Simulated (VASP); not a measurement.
# Si29B3 (a cell with a defect) in VASP: relaxation of cell and atoms with LDA

Aim: the relaxation of cell and atoms of Si29B3 (a cell with a defect) with LDA.

All numbers are computed with VASP 6.6.1; they aren't measurements. Logs are shortened: lines on timing, memory, paths and dates and some standing lists are left out, and cuts for length are marked.

### Step 1. The structure

The cell holds a defect, 64 atoms: a = 10.810 Å, b = 10.810 Å, c = 10.810 Å, α = 90.00°, β = 90.00°, γ = 90.00°.

The cell was built by a generator and needn't be a form met in nature.

### Step 2. Relaxation of cell and atoms, LDA

The input, INCAR:

```
SYSTEM = Si29B3
PREC = Accurate
ENCUT = 420
EDIFF = 1E-6
ISMEAR = 0
SIGMA = 0.1
LREAL = .False.
LASPH = .True.
NELM = 80
ALGO = Fast
ISIF = 3
LWAVE = .False.
LCHARG = .False.
GGA = CA
IBRION = 2
NSW = 60
EDIFFG = -0.01
LATTICE_CONSTRAINTS = .FALSE. .FALSE. .TRUE.
```

The input, KPOINTS:

```
regular mesh
0
Gamma
  2 2 2
  0 0 0
```

The input, POSCAR:

```
Si29B3
1.0
   10.8100000000      0.0000000000      0.0000000000
    0.0000000000     10.8100000000      0.0000000000
    0.0000000000      0.0000000000     10.8100000000
B Si
6 58
Direct
    0.5000000000      0.5000000000      0.0000000000
    0.7500000000      0.5000000000      0.2500000000
    0.1250000000      0.3750000000      0.8750000000
    0.3750000000      0.1250000000      0.3750000000
    0.3750000000      0.8750000000      0.6250000000
    0.0000000000      0.2500000000      0.2500000000
    0.0000000000      0.0000000000      0.0000000000
    0.2500000000      0.0000000000      0.2500000000
    0.2500000000      0.2500000000      0.0000000000
    0.1250000000      0.1250000000      0.1250000000
    0.1250000000      0.3750000000      0.3750000000
    0.3750000000      0.3750000000      0.1250000000
    0.0000000000      0.0000000000      0.5000000000
    0.0000000000      0.2500000000      0.7500000000
    0.2500000000      0.0000000000      0.7500000000
    0.2500000000      0.2500000000      0.5000000000
    0.1250000000      0.1250000000      0.6250000000
    0.3750000000      0.1250000000      0.8750000000
    0.3750000000      0.3750000000      0.6250000000
    0.0000000000      0.5000000000      0.0000000000
    0.0000000000      0.7500000000      0.2500000000
    0.2500000000      0.5000000000      0.2500000000
    0.2500000000      0.7500000000      0.0000000000
    0.1250000000      0.6250000000      0.1250000000
    0.1250000000      0.8750000000      0.3750000000
    0.3750000000      0.6250000000      0.3750000000
    0.3750000000      0.8750000000      0.1250000000
    0.0000000000      0.5000000000      0.5000000000
    0.0000000000      0.7500000000      0.7500000000
    0.2500000000      0.5000000000      0.7500000000
    0.2500000000      0.7500000000      0.5000000000
    0.1250000000      0.6250000000      0.6250000000
    0.1250000000      0.8750000000      0.8750000000
    0.3750000000      0.6250000000      0.8750000000
    0.5000000000      0.0000000000      0.0000000000
    0.5000000000      0.2500000000      0.2500000000
    0.7500000000      0.0000000000      0.2500000000
    0.7500000000      0.2500000000      0.0000000000
    0.6250000000      0.1250000000      0.1250000000
    0.6250000000      0.3750000000      0.3750000000
    0.8750000000      0.1250000000      0.3750000000
    0.8750000000      0.3750000000      0.1250000000
    0.5000000000      0.0000000000      0.5000000000
    0.5000000000      0.2500000000      0.7500000000
    0.7500000000      0.0000000000      0.7500000000
    0.7500000000      0.2500000000      0.5000000000
    0.6250000000      0.1250000000      0.6250000000
    0.6250000000      0.3750000000      0.8750000000
    0.8750000000      0.1250000000      0.8750000000
    0.8750000000      0.3750000000      0.6250000000
    0.5000000000      0.7500000000      0.2500000000
    0.7500000000      0.7500000000      0.0000000000
    0.6250000000      0.6250000000      0.1250000000
    0.6250000000      0.8750000000      0.3750000000
    0.8750000000      0.6250000000      0.3750000000
    0.8750000000      0.8750000000      0.1250000000
    0.5000000000      0.5000000000      0.5000000000
    0.5000000000      0.7500000000      0.7500000000
    0.7500000000      0.5000000000      0.7500000000
    0.7500000000      0.7500000000      0.5000000000
    0.6250000000      0.6250000000      0.6250000000
    0.6250000000      0.8750000000      0.8750000000
    0.8750000000      0.6250000000      0.8750000000
    0.8750000000      0.8750000000      0.6250000000
```

Potentials or basis: VASP PAW LDA potentials, release 64 (B, Si).

The run is started by

```sh
cat potpaw_LDA.64/B/POTCAR potpaw_LDA.64/Si/POTCAR > POTCAR
mpirun -np 4 vasp_std > vasp.out
```

OUTCAR:

```text
SYSTEM = Si29B3
   PREC = Accurate
   ENCUT = 420
   EDIFF = 1E-6
   ISMEAR = 0
   LREAL = .False.
   LASPH = .True.
   NELM = 80
   ISIF = 3
   GGA = CA
   IBRION = 2
   NSW = 60
   EDIFFG = -0.01

 ion  position               nearest neighbor table
   1  0.500  0.500  0.000-  12 2.34  34 2.34  48 2.34  53 2.34
   2  0.750  0.500  0.250-  40 2.34  42 2.34  53 2.34  55 2.34
   3  0.125  0.375  0.875-   9 2.34  14 2.34  20 2.34  30 2.34
   4  0.375  0.125  0.375-   8 2.34  16 2.34  36 2.34  43 2.34
   5  0.375  0.875  0.625-  15 2.34  31 2.34  43 2.34  58 2.34
   6  0.000  0.250  0.250-  10 2.34  11 2.34  41 2.34  42 2.34
[... 56 lines left out ...]
  63  0.875  0.625  0.875-  20 2.34  29 2.34  52 2.34  59 2.34
  64  0.875  0.875  0.625-  13 2.34  29 2.34  45 2.34  60 2.34

  LATTYP: Found a simple cubic cell.
 ALAT       =    10.8100000000

  Lattice vectors:

 A1 = (  10.8100000000,   0.0000000000,   0.0000000000)
 A2 = (   0.0000000000,  10.8100000000,   0.0000000000)
 A3 = (   0.0000000000,   0.0000000000,  10.8100000000)

Analysis of symmetry for initial positions (statically):
=====================================================================
 Subroutine PRICEL returns:
 Original cell was already a primitive cell.

 Routine SETGRP: Setting up the symmetry group for a
 simple cubic supercell.

 Subroutine GETGRP returns: Found  1 space group operations
 (whereof  1 operations were pure point group operations)
 out of a pool of 48 trial point group operations.

The static configuration has the point symmetry C_1 .

Analysis of symmetry for dynamics (positions and initial velocities):
=====================================================================
 Subroutine PRICEL returns:
 Original cell was already a primitive cell.

 Routine SETGRP: Setting up the symmetry group for a
 simple cubic supercell.

 Subroutine GETGRP returns: Found  1 space group operations
 (whereof  1 operations were pure point group operations)
 out of a pool of 48 trial point group operations.

The dynamic configuration has the point symmetry C_1 .

 Subroutine INISYM returns: Found  1 space group operations
 (whereof  1 operations are pure point group operations),
 and found     1 'primitive' translations

----------------------------------------------------------------------------------------

                                     Primitive cell

  volume of cell :    1263.2144

  direct lattice vectors                    reciprocal lattice vectors
    10.810000000  0.000000000  0.000000000     0.092506938  0.000000000  0.000000000
     0.000000000 10.810000000  0.000000000     0.000000000  0.092506938  0.000000000
     0.000000000  0.000000000 10.810000000     0.000000000  0.000000000  0.092506938

  length of vectors
    10.810000000 10.810000000 10.810000000     0.092506938  0.092506938  0.092506938

  position of ions in fractional coordinates (direct lattice)
     0.500000000  0.500000000  0.000000000
     0.750000000  0.500000000  0.250000000
     0.125000000  0.375000000  0.875000000
     0.375000000  0.125000000  0.375000000
     0.375000000  0.875000000  0.625000000
     0.000000000  0.250000000  0.250000000
[... 56 lines left out ...]
     0.875000000  0.625000000  0.875000000
     0.875000000  0.875000000  0.625000000

  ion indices of the primitive-cell ions
   primitive index   ion index
                 1           1
                 2           2
                 3           3
                 4           4
                 5           5
                 6           6
[... 56 lines left out ...]
                63          63
                64          64

----------------------------------------------------------------------------------------

 KPOINTS: regular mesh

Automatic generation of k-mesh.
[... 27 lines left out ...]
  0.500000  0.500000  0.000000      1.000000
  0.000000  0.500000  0.500000      1.000000
  0.500000  0.000000  0.500000      1.000000
  0.500000  0.500000  0.500000      1.000000
   k-points           NKPTS =      8   k-points in BZ     NKDIM =      8   number of bands    NBANDS=    160
   number of dos      NEDOS =    301   number of ions     NIONS =     64
   total plane-waves  NPLWV = 373248
   dimension x,y,z NGX =    72 NGY =   72 NGZ =   72
   dimension x,y,z NGXF=   144 NGYF=  144 NGZF=  144
   ions per type =               6  58
   NGX,Y,Z   is equivalent  to a cutoff of  11.07, 11.07, 11.07 a.u.
   NGXF,Y,Z  is equivalent  to a cutoff of  22.15, 22.15, 22.15 a.u.
 SYSTEM =  Si29B3
   PREC   = accura    normal or accurate (medium, high low for compatibility)
   ISTART =      0    job   : 0-new  1-cont  2-samecut
   ICHARG =      2    charge: 1-file 2-atom 10-const
   ISPIN  =      1    spin polarized calculation?
   LNONCOLLINEAR =      F non collinear calculations
   LSORBIT =      F    spin-orbit coupling
   LASPH  =      T    aspherical Exc in radial PAW
   ENCUT  =  420.0 eV  30.87 Ry    5.56 a.u.  18.06 18.06 18.06*2*pi/ulx,y,z
   NELM   =     80;   NELMIN=  2; NELMDL= -5     # of ELM steps
   EDIFF  = 0.1E-05   stopping-criterion for ELM
   LREAL  =      F    real-space projection
   EDIFFG = -.1E-01   stopping-criterion for IOM
   NSW    =     60    number of steps for IOM
   IBRION =      2    ionic relax: 0-MD 1-quasi-New 2-CG
   NFREE  =      1    steps in history (QN), initial steepest desc. (CG)
   ISIF   =      3    stress and relaxation
   ISYM   =      2    0-nonsym 1-usesym 2-fastsym
   POTIM  = 0.5000    time-step for ionic-motion
   TEBEG  =    0.0;   TEEND  =   0.0 temperature during run
   PSTRESS=    0.0 pullay stress
   NELECT =     250.0000    total number of electrons
   NUPDOWN=      -1.0000    fix difference up-down
   EMIN   =  10.00;   EMAX   =-10.00  energy-range for DOS
   EFERMI =   0.00;   METHOD = LEGACY
   ISMEAR =     0;   SIGMA  =   0.10  broadening in eV -4-tet -1-fermi 0-gaus
   EFERMI_NEDOS =   21; number of points for ismear=-14 and -15
   IALGO  =     68    algorithm
   IMIX   =      4    mixing-type and parameters
     AMIX     =   0.40;   BMIX     =  1.00
     AMIX_MAG =   1.60;   BMIX_MAG =  1.00
  volume/ion in A,a.u.               =      19.74       133.20
  Fermi-wavevector in a.u.,A,eV,Ry     =   0.954031  1.802857 12.383684  0.910175
  Thomas-Fermi vector in A             =   2.082740
   LORBIT       =      0    0 simple, 1 ext, 2 COOP (PROOUT), +10 PAW based schemes
   GGA     = CA    functional components
   LHFCALC =     F    Hartree Fock is set to
   AEXX    =    0.0000 exact exchange contribution
   IVDW    =     0    specifies the selected vdW correction
   LEPSILON=     F    determine dielectric tensor
   LRPA    =     F    only Hartree local field effects (RPA)
 conjugate gradient relaxation of ions
 non-spin polarized calculation
 RMM-DIIS sequential band-by-band and
 Gauss-broadening in eV      SIGMA  =   0.10
  energy-cutoff  :      420.00
  volume of cell :     1263.21
 maximum number of plane-waves:     24837
   NGX = 37   NGY = 37   NGZ = 37

--------------------------------------- Ionic step        1  -------------------------------------------

 number of electron     249.9999941 magnetization

 Free energy of the ion-electron system (eV)
  ---------------------------------------------------
  ext. energy  EPLUGINS =         0.00000000
  ---------------------------------------------------
  free energy    TOTEN  =      -376.54135413 eV

  energy without entropy =     -376.46155359  energy(sigma->0) =     -376.50145386

------------------------ aborting loop because EDIFF is reached ----------------------------------------

  FORCE on cell =-STRESS in cart. coord.  units (eV):
  Direction    XX          YY          ZZ          XY          YZ          ZX
  --------------------------------------------------------------------------------------
  -------------------------------------------------------------------------------------
  Total      -41.0072380    -41.6294673    -41.4693150      0.0661914      0.7414927     -0.1519386
  in kB      -52.0108582    -52.8000525    -52.5969259      0.0839527      0.9404601     -0.1927088
  external PRESSURE =     -52.4692789 kB  Pullay stress =       0.0000000 kB
[... 275 lines left out ...]
  FREE ENERGIE OF THE ION-ELECTRON SYSTEM (eV)
  ---------------------------------------------------
  free  energy   TOTEN  =      -383.6384661992 eV

  energy  without entropy=     -383.5922829113  energy(sigma->0) =     -383.61537456

[... ionic steps 4 to 16 ...]

--------------------------------------- Ionic step       17  -------------------------------------------

 number of electron     249.9999994 magnetization

------------------------ aborting loop because EDIFF is reached ----------------------------------------
[... 191 lines left out ...]
--------------------------------------- Ionic step       19  -------------------------------------------

 number of electron     249.9999994 magnetization

 Free energy of the ion-electron system (eV)
  ---------------------------------------------------
  ext. energy  EPLUGINS =         0.00000000
  ---------------------------------------------------
  free energy    TOTEN  =      -384.97326383 eV

  energy without entropy =     -384.92920729  energy(sigma->0) =     -384.95123556

 E-fermi :   5.5423     XC(G=0):  -9.7844

 val. band max:        5.3847057689   @ k =   0.5000   0.5000   0.5000
 cond. band min:       5.5523030215   @ k =   0.5000   0.5000   0.0000
 fundamental gap:      0.1675972526
 Fermi energy:         5.5423450832

 k-point     1 :       0.0000    0.0000    0.0000
  band No.  band energies     occupation
      1      -6.2016      2.00000
      2      -5.1259      2.00000
      3      -5.1061      2.00000
      4      -5.0945      2.00000
      5      -5.0817      2.00000
      6      -4.9891      2.00000
[... 1109 lines left out ...]
    136       7.3636      0.00000
    137       7.5115      0.00000
 [bands above 137 left out]

------------------------ aborting loop because EDIFF is reached ----------------------------------------

  FORCE on cell =-STRESS in cart. coord.  units (eV):
  Direction    XX          YY          ZZ          XY          YZ          ZX
  --------------------------------------------------------------------------------------
  -------------------------------------------------------------------------------------
  Total      -31.1945572    -31.6843028     -0.0144174     -0.1619052      1.6510651     -0.4767658
  in kB      -42.0595104    -42.7198327     -0.0194389     -0.2182963      2.2261252     -0.6428217
  external PRESSURE =     -28.2662607 kB  Pullay stress =       0.0000000 kB
[... 79 lines left out ...]
  FREE ENERGIE OF THE ION-ELECTRON SYSTEM (eV)
  ---------------------------------------------------
  free  energy   TOTEN  =      -384.9732638334 eV

  energy  without entropy=     -384.9292072947  energy(sigma->0) =     -384.95123556

 reached required accuracy - stopping structural energy minimisation
```

It took 2.3 h on 4 MPI ranks of Intel Xeon Platinum 8259CL at 2.50GHz (Skylake/Cascade Lake), shared host; peak memory 0.49 GiB.

Results:

```yaml
Free_energy: -384.9733 eV
Relaxed_volume: 18.57 Å³/atom
Relaxed_cell: a = 10.810 Å, b = 10.810 Å, c = 10.169 Å, α = 90.00°, β = 90.00°, γ = 90.00°
Space_group_after_relaxing_to_0.05_Å: P1 (No. 1)
Energy_gained_by_relaxing: 131.7 meV/atom
Ionic_steps: 19
Pressure_after_relaxing: -2.8 GPa
Largest_force_after_relaxing: 0.006 eV/Å
Band_gap_on_the_k_mesh: none (metal or under the smearing width)
```

Forces on the atoms (eV/Å):
```
B   -0.001 -0.001  0.004
B   -0.002 -0.001 -0.001
B    0.003  0.005  0.000
B    0.001  0.001  0.004
B   -0.003  0.002 -0.003
B    0.003 -0.004  0.000
Si   0.002  0.000  0.001
Si   0.001 -0.001  0.000
Si  -0.002 -0.001  0.004
Si   0.000  0.000  0.002
Si   0.001  0.001  0.002
Si   0.002  0.000 -0.001
Si   0.000  0.001 -0.002
Si   0.000  0.003  0.005
Si  -0.002  0.004 -0.001
Si  -0.003  0.000  0.002
Si   0.000  0.000  0.000
Si   0.002  0.002  0.004
Si   0.001  0.002 -0.001
Si  -0.001 -0.001  0.003
Si  -0.002 -0.003 -0.002
Si  -0.002  0.000  0.001
Si  -0.002 -0.004 -0.002
Si   0.002 -0.004  0.003
Si  -0.003 -0.001  0.003
Si   0.001 -0.001  0.000
Si   0.000 -0.001 -0.004
Si   0.003  0.000  0.001
Si   0.003 -0.001  0.000
Si  -0.003  0.002  0.001
Si   0.003  0.002  0.002
Si   0.002  0.004 -0.001
Si   0.004  0.002  0.001
Si  -0.002  0.001  0.001
Si   0.001  0.002  0.001
Si   0.000 -0.001  0.001
Si   0.000  0.002 -0.001
Si   0.002 -0.001 -0.004
Si   0.001  0.000 -0.002
Si   0.001 -0.001 -0.003
Si   0.001  0.003 -0.001
Si   0.001  0.001 -0.006
Si   0.000  0.000  0.003
Si   0.001 -0.003 -0.003
Si  -0.001  0.000  0.000
Si  -0.001 -0.001  0.001
Si  -0.004 -0.002 -0.002
Si   0.002 -0.001  0.001
Si  -0.002 -0.002 -0.001
Si  -0.003 -0.001 -0.001
Si   0.000  0.002  0.000
Si  -0.002 -0.002  0.003
Si   0.003 -0.002 -0.003
Si   0.001  0.002  0.001
Si  -0.001 -0.001 -0.001
Si  -0.003  0.001  0.004
Si  -0.003  0.003  0.000
Si   0.000 -0.002 -0.002
Si  -0.001  0.001  0.000
Si   0.001 -0.001  0.001
Si   0.000 -0.001 -0.002
Si  -0.001 -0.004 -0.001
Si   0.001  0.004 -0.002
Si   0.001 -0.002 -0.005
```

Stress tensor (GPa, compression positive):
```
-4.21 -0.02 -0.06
-0.02 -4.27  0.22
-0.06  0.22  0.00
```

Step by step:
| step | energy change (eV) | largest force (eV/Å) | pressure (GPa) | volume (Å³) |
| --- | --- | --- | --- | --- |
| 1 | 0.0000 | 2.2918 | -5.25 | 1263.21 |
| 2 | -4.6167 | 1.6496 | -3.81 | 1223.73 |
| 3 | -7.0971 | 1.0782 | -0.40 | 1165.05 |
| 4 | -7.1651 | 0.9891 | -1.03 | 1173.85 |
| 5 | -8.1206 | 0.5113 | -2.34 | 1184.95 |
| 6 | -8.2115 | 0.5541 | -2.82 | 1189.52 |
| 7 | -8.3886 | 0.2069 | -3.00 | 1190.97 |
| 8 | -8.3924 | 0.2005 | -3.02 | 1191.21 |
| 9 | -8.4208 | 0.0914 | -2.86 | 1188.77 |
| 10 | -8.4218 | 0.0888 | -2.82 | 1188.23 |
| 11 | -8.4276 | 0.0431 | -2.81 | 1188.04 |
| 12 | -8.4283 | 0.0474 | -2.80 | 1187.95 |
| 13 | -8.4303 | 0.0269 | -2.83 | 1188.29 |
| 14 | -8.4304 | 0.0276 | -2.83 | 1188.38 |
| 15 | -8.4311 | 0.0157 | -2.83 | 1188.35 |
| 16 | -8.4312 | 0.0222 | -2.83 | 1188.33 |
| 17 | -8.4317 | 0.0118 | -2.82 | 1188.25 |
| 18 | -8.4317 | 0.0125 | -2.82 | 1188.22 |
| 19 | -8.4319 | 0.0060 | -2.83 | 1188.30 |

Final structure:
```xyz
64
Lattice="10.8100 0.0000 0.0000 0.0000 10.8100 0.0000 0.0000 0.0000 10.1689" Properties=species:S:1:pos:R:3 pbc="T T T"
B     5.4216    5.4095    0.0554
B     8.1057    5.3208    2.4640
B     1.3446    4.0683    8.9294
B     4.0814    1.3458    3.8379
B     4.0704    9.4867    6.3221
B    10.7774    2.7611    2.5208
Si    0.0589    0.0602    0.0530
Si    2.8052    0.2347    2.6674
Si    2.5558    2.8831   10.0826
Si    1.2377    1.5887    1.4251
Si    1.2345    3.8643    3.6730
Si    4.1988    4.1460    1.1404
Si    0.0092    0.0699    5.0517
Si    0.2071    2.8440    7.7666
Si    2.8682   10.6649    7.4641
Si    2.8279    2.5469    4.9046
Si    1.4215    1.3719    6.3727
Si    3.9608    1.3840    8.8903
Si    3.9867    4.0325    6.3340
Si    0.1057    5.1908   10.1011
Si   10.7982    8.0596    2.5700
Si    2.7070    5.3406    2.5310
Si    2.7671    8.0680   10.1680
Si    1.3287    6.7019    1.2299
Si    1.4144    9.4812    3.8272
Si    4.0267    6.7816    3.8361
Si    4.0367    9.4897    1.3397
Si    0.0136    5.3903    5.0087
Si    0.0190    8.1020    7.6245
Si    2.5938    5.2649    7.8154
Si    2.8519    8.2690    5.2419
Si    1.4225    6.7298    6.3589
Si    1.4107    9.4814    8.8837
Si    4.2136    6.5850    9.0128
Si    5.3780    0.0212   10.1641
Si    5.2488    2.6093    2.6733
Si    8.1362    0.0444    2.5791
Si    8.1097    2.7932    0.0709
Si    6.7286    1.3955    1.3132
Si    6.8807    4.1460    3.6343
Si    9.6138    1.5400    3.6561
Si    9.4862    4.0641    1.5115
Si    5.0919    0.0036    5.0752
Si    5.4131    2.7337    7.6598
Si    8.0982    0.0246    7.6128
Si    8.1159    2.7075    5.0281
Si    6.6845    1.3269    6.2776
Si    6.6145    4.2074    9.0813
Si    9.4854    1.4334    8.9037
Si    9.4838    4.0415    6.3991
Si    5.4806    8.0280    2.4830
Si    8.0401    8.0050    0.0433
Si    6.7875    6.3967    1.2702
Si    6.6825    9.5151    3.8455
Si    9.2714    6.5506    3.6295
Si    9.4405    9.4368    1.2604
Si    5.4245    5.3697    5.0501
Si    5.1929    8.2308    7.5088
Si    8.0523    5.4074    7.6653
Si    8.0950    8.0740    5.0111
Si    6.6994    6.8079    6.3736
Si    6.7191    9.4089    8.8674
Si    9.5055    6.6931    8.9452
Si    9.4563    9.4541    6.3070
```
